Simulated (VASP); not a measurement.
SrSnO₃ (space group I4/mcm): computed properties

Calculation: r2SCAN meta-GGA, VASP's PBE PAW potentials (set 64) (plane waves; VASP).

For SrSnO$_{3}$, the space group comes out as I4/mcm (140). The cell comes out as a = b = 5.682 Å, c = 8.244 Å, α = β = γ = 90.00° and the volume per atom comes out as 13.31 Å^3/atom. The band gap (over mesh and band path) comes out as 2.52 eV and the smallest direct gap (over mesh and band path) is 2.53 eV. The band-edge character is indirect, Γ-X at 0.60 to Γ. The density is 6.35 g/cm³.

```
CELL_PARAMETERS angstrom
     -2.84100     2.84100     4.12208
      2.84100    -2.84100     4.12208
      2.84100     2.84100    -4.12208
ATOMIC_POSITIONS crystal
  Sr 0.75000 0.25000 0.50000
  Sr 0.25000 0.75000 0.50000
  Sn 0.00000 0.00000 0.00000
  Sn 0.50000 0.50000 0.00000
  O  0.30271 0.80271 0.10541
  O  0.69729 0.19729 0.89459
  O  0.80271 0.69729 0.50000
  O  0.19729 0.30271 0.50000
  O  0.25000 0.25000 0.00000
  O  0.75000 0.75000 0.00000
```

The path is coarsely sampled, so an indirect gap can come out somewhat too large. Unless said otherwise, spin-orbit coupling is left out, though it shifts the bands of the heavy elements here.

The structure comes from a computed database's SrSnO3 entry (I4/mcm); how it stands against other phases isn't given here. It was relaxed first. Symmetry was kept, so distortions that lower it aren't found.
